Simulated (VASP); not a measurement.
Given:

```
HgS
1.0
    0.00000     2.99978     2.87979
    2.99978     0.00000     2.87979
    2.99978     2.99978     0.00000
Hg S
1 1
Direct
  0.00000   0.00000   0.00000
  0.25000   0.25000   0.25000
```

Method: PBE GGA, VASP's PBE PAW potentials (set 64) (plane waves; VASP). Settings: 480 eV cut-off, 10×10×10 Γ-centred mesh, first-order Methfessel-Paxton smearing of 0.10 eV, potentials Hg S.

Q: Give the stress tensor in GPa (positive for a compressed cell).

A: 
```
2.10  0.00  0.00
0.00  2.10  0.00
0.00  0.00  2.63
```
The pressure is its mean diagonal, 2.28 GPa.

The compound is HgS in the zinc blende structure, metacinnabar; cinnabar is the stable form. This cell was strained or had an atom moved on purpose.
